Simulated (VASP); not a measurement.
All values below come from PBEsol GGA, VASP's PBE PAW potentials (set 64) (plane waves; VASP 6.6.1). For the alloy's cell: Numerical set-up: 400 eV cut-off, 15×15×4 Γ-centred mesh, tetrahedra with Blöchl corrections, potentials Pd Au.

```csv
end member,E (eV/atom),V (Å³/atom),gap (eV)
Au (fcc),-3.9238,16.99,0.00
Pd (fcc),-5.9608,14.51,0.00
```

An ordered cell with a fraction 0.25 of the second end member relaxes to

```cif
data_Au3Pd
_chemical_formula_sum 'Pd1 Au3'
_space_group_name_H-M_alt 'P 1'
_space_group_IT_number 1
_cell_length_a 2.85225
_cell_length_b 2.85225
_cell_length_c 11.37377
_cell_angle_alpha 59.898
_cell_angle_beta 59.898
_cell_angle_gamma 60.000
loop_
_space_group_symop_operation_xyz
  'x, y, z'
loop_
_atom_site_label
_atom_site_type_symbol
_atom_site_fract_x
_atom_site_fract_y
_atom_site_fract_z
_atom_site_occupancy
Pd1 Pd 0.00000 0.00000 0.00000 1
Au1 Au 0.00960 0.00960 0.24280 1
Au2 Au 0.00000 0.00000 0.50000 1
Au3 Au 0.99040 0.99040 0.75720 1
```

Unless said otherwise, spin-orbit coupling is left out, though it shifts the bands of the heavy elements here.

Estimate the mixing energy, the deviation from a linear volume and the gap.

Its energy is -4.4776 eV/atom, so the mixing energy is -45 meV/atom. The volume of 16.33 Å³/atom lies -0.2 % from the linear mean. The cell is without a gap at this level.
